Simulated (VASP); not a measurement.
```
CELL_PARAMETERS angstrom
      1.56301    -2.70722     0.00000
      1.56301     2.70722     0.00000
      0.00000     0.00000     5.01545
ATOMIC_POSITIONS crystal
  Tl 0.33333 0.66667 0.25000
  Tl 0.66667 0.33333 0.75000
```

All values below come from PBE GGA, VASP's PBE PAW potentials (set 64) (plane waves; VASP). Settings: 500 eV cut-off, 13×13×7 Γ-centred mesh, first-order Methfessel-Paxton smearing of 0.10 eV, potentials Tl_d.

Energy and stress use the plane-wave basis of the starting cell.

The ions, cell shape and volume at an external pressure of 45.0 GPa are relaxed. Give the cell that the relaxation ends in.

```
CELL_PARAMETERS angstrom
      1.52197    -2.63613     0.00000
      1.52197     2.63613     0.00000
      0.00000     0.00000     4.88571
ATOMIC_POSITIONS crystal
  Tl 0.33333 0.66667 0.25000
  Tl 0.66667 0.33333 0.75000
```
Space group P6_3/mmc (194), at a tolerance of 0.03 Å.

How do energy and volume change from the first to the last step?

The energy (σ→0) changes by +374.1 meV/atom and the volume by -7.6 %, in 8 ionic steps.

```tsv
step	E(σ→0) (eV)	max force (eV/Å)	pressure (GPa)	volume (Å³)
1	-3.1871	0.000	29.99	42.44
2	1.3367	0.000	123.00	31.36
3	-2.5103	0.000	43.54	39.46
4	-2.4551	0.000	44.68	39.26
5	-2.4378	0.000	44.99	39.20
6	-2.4200	0.000	45.35	39.14
7	-2.4782	0.000	44.14	39.35
8	-2.4389	0.000	44.99	39.20
```

The crystal is elemental Tl in the hcp structure, its form at ambient pressure. At pressures this high thallium is fcc, so the hcp cell here is a hypothetical one. This run relaxes it under an external pressure of 45 GPa. Symmetry was kept, so distortions that lower it aren't found.
